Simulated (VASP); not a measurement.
MoSe2 (2H layered) is relaxed at rising pressure, each step from the one before. Symmetry mostly holds the structure type, and other phases were not tried. The mesh and the smearing both change at 45 GPa, which can leave a small step in the series.

Data:

```yaml
crystal:
  lattice:
    - [1.66096, -2.87687, 0.00000]
    - [1.66096, 2.87687, 0.00000]
    - [0.00000, 0.00000, 14.55496]
  atoms:
    - { symbol: Mo, position: [0.33333, 0.66667, 0.25000] }
    - { symbol: Mo, position: [0.66667, 0.33333, 0.75000] }
    - { symbol: Se, position: [0.33333, 0.66667, 0.86479] }
    - { symbol: Se, position: [0.66667, 0.33333, 0.36479] }
    - { symbol: Se, position: [0.66667, 0.33333, 0.13521] }
    - { symbol: Se, position: [0.33333, 0.66667, 0.63521] }
```

Level of theory: PBE GGA, VASP's PBE PAW potentials (set 64) (plane waves; VASP). Settings: 500 eV cut-off, 8×8×2 Γ-centred mesh, Gaussian smearing of 0.050 eV (at 45 GPa a 12×12×3 mesh and first-order Methfessel–Paxton smearing of 0.1 eV), potentials Mo_sv Se.

Without a dispersion term in the relaxation, distances and binding between the weakly bound layers, chains or molecules are unreliable, and so is what depends on them.

```
P (GPa)  V (Å³/atom)  H − H(0) (eV/atom)  space group   k-mesh
-------  -----------  ------------------  -----------  -------
0              23.18               0.000     P6_3/mmc    8×8×2
5              19.38               0.644     P6_3/mmc    8×8×2
10        (withheld)          (withheld)     P6_3/mmc    8×8×2
20        (withheld)          (withheld)     P6_3/mmc    8×8×2
30             15.95               3.348     P6_3/mmc    8×8×2
45             14.87               4.787     P6_3/mmc  12×12×3
```

### Question
Some entries are withheld; supply them.

### Answer

- 10, V (Å³/atom): 18.26
- 10, H − H(0) (eV/atom): 1.231
- 20, V (Å³/atom): 16.88
- 20, H − H(0) (eV/atom): 2.325

Pressures at which the relaxation failed are left out.

The compound is MoSe2 in the 2H layered structure.
